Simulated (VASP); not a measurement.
VASP runs on Ni$_{3}$Si (L1_2) share one base input (PBE GGA, plane waves, VASP's PBE PAW potentials (set 64)) and change the settings named in each case.

INCAR:
```
# general
SYSTEM  = Ni3Si
PREC    = Accurate
ENCUT   = 550
LREAL   = .FALSE.
LASPH   = .TRUE.

# electronic loop
EDIFF   = 1E-7
NELM    = 100
ALGO    = Normal
LMAXMIX = 4

# smearing
ISMEAR  = 1
SIGMA   = 0.1

# functional
GGA     = PE

# ions
ISIF    = 2

# output
LWAVE   = .FALSE.
LCHARG  = .FALSE.
```

**KPOINTS**
```
Automatic mesh
0
Gamma
8 8 8
0 0 0
```

**POSCAR**
```
Ni3Si
3.510
  1.0000000000   0.0000000000   0.0000000000
  0.0000000000   1.0000000000   0.0000000000
  0.0000000000   0.0000000000   1.0000000000
Si Ni
1 3
direct
  0.0000000000   0.0000000000   0.0000000000
  0.0000000000   0.5000000000   0.5000000000
  0.5000000000   0.0000000000   0.5000000000
  0.5000000000   0.5000000000   0.0000000000
```

POTCAR, in this order: Si Ni (PBE.64 set). Program: vasp_std.

```json
[
 {"change": "base run", "E (eV/atom)": "-5.9196", "P (GPa)": "-0.69", "−TS (eV)": "0.0014", "electronic steps": "15"},
 {"change": "NBANDS = 18, NEDOS = 601", "E (eV/atom)": "…", "P (GPa)": "…", "−TS (eV)": "…", "electronic steps": "…"},
 {"change": "NBANDS = 19, NEDOS = 601", "E (eV/atom)": "-5.9196", "P (GPa)": "-0.71", "−TS (eV)": "0.0014", "electronic steps": "16"},
 {"change": "NBANDS = 21, NEDOS = 601", "E (eV/atom)": "-5.9196", "P (GPa)": "-0.69", "−TS (eV)": "0.0014", "electronic steps": "15"},
 {"change": "NBANDS = 25, NEDOS = 601", "E (eV/atom)": "-5.9196", "P (GPa)": "-0.68", "−TS (eV)": "0.0014", "electronic steps": "15"},
 {"change": "NBANDS = 33, NEDOS = 601", "E (eV/atom)": "-5.9196", "P (GPa)": "-0.69", "−TS (eV)": "0.0014", "electronic steps": "15"},
 {"change": "NBANDS = 49, NEDOS = 601", "E (eV/atom)": "-5.9196", "P (GPa)": "-0.64", "−TS (eV)": "0.0014", "electronic steps": "14"},
 {"change": "NBANDS = 81, NEDOS = 601", "E (eV/atom)": "-5.9196", "P (GPa)": "-0.65", "−TS (eV)": "0.0014", "electronic steps": "14"},
 {"change": "NBANDS = 145, NEDOS = 601", "E (eV/atom)": "-5.9196", "P (GPa)": "-0.69", "−TS (eV)": "0.0014", "electronic steps": "14"}
]
```

**Question.** Complete the blanks.

**Answer.** 
- NBANDS = 18, NEDOS = 601, E (eV/atom): -5.9188
- NBANDS = 18, NEDOS = 601, P (GPa): -0.26
- NBANDS = 18, NEDOS = 601, −TS (eV): 0.0011
- NBANDS = 18, NEDOS = 601, electronic steps: 88

The compound is Ni3Si in the L1_2 structure. The cell was not relaxed at this level. The run is not spin-polarised, so no magnetic state was tried.
